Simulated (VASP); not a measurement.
## From an unnamed-code input to VASP: LaAs (zincblende)

Unnamed-code input

```yaml
crystal:
  lattice:
    - [0.0, 3.6520868628, 3.6520868628]
    - [3.6520868628, 0.0, 3.6520868628]
    - [3.6520868628, 3.6520868628, 0.0]
  atoms:
    - { symbol: La, position: [0.0, 0.0, 0.0] }
    - { symbol: As, position: [0.25, 0.25, 0.25] }
kpoints:
  mp_grid: { grid: [6, 6, 6] }
hamiltonian:
  xc: pbe
scf:
  occupations: { method: fermi_dirac, width: 0.02 }
relax:
  f_tol: 0.005
  cell: {}
```

**Question.** Translate this input to VASP.

**Answer.** 

INCAR

```
EDIFF = 1E-7
SIGMA = 0.02
LCHARG = .FALSE.
ISMEAR = -1
LWAVE = .FALSE.
LASPH = .TRUE.
GGA = PE
ENCUT = 600
IBRION = 2
ISIF = 3
NELM = 120
PREC = Accurate
EDIFFG = -5E-3
LREAL = .FALSE.
NBANDS = 15
NSW = 40
```

KPOINTS

```
KPOINTS created by Atomic Simulation Environment
0
Gamma
6 6 6
0 0 0
```

POSCAR

```
La As
 1.0000000000000000
     0.0000000000000000    3.6520868628000001    3.6520868628000001
     3.6520868628000001    0.0000000000000000    3.6520868628000001
     3.6520868628000001    3.6520868628000001    0.0000000000000000
 La  As
   1   1
Cartesian
  0.0000000000000000  0.0000000000000000  0.0000000000000000
  1.8260434314000000  1.8260434314000000  1.8260434314000000
```

VASP ran with the recommended PBE PAW datasets (16 valence electrons in the cell). Other inputs would serve too.

|  | unnamed code | VASP |
| --- | --- | --- |
| relaxed cell vector lengths | 4.814, 4.814, 4.814 Å | 4.814, 4.814, 4.814 Å |
| relaxed cell volume | 78.90 Å³ | 78.90 Å³ |

The two codes use different PAW datasets and cutoffs. VASP's cell holds 16 valence electrons and the unnamed code's 26.

Cost: the PBE relaxation behind this (2 atoms in its input) took 47 s of wall time on one MPI rank of Intel Xeon Platinum 8488C. Command: `mpirun -np 1 vasp_std`. The host was shared with other jobs, which can slow a run.
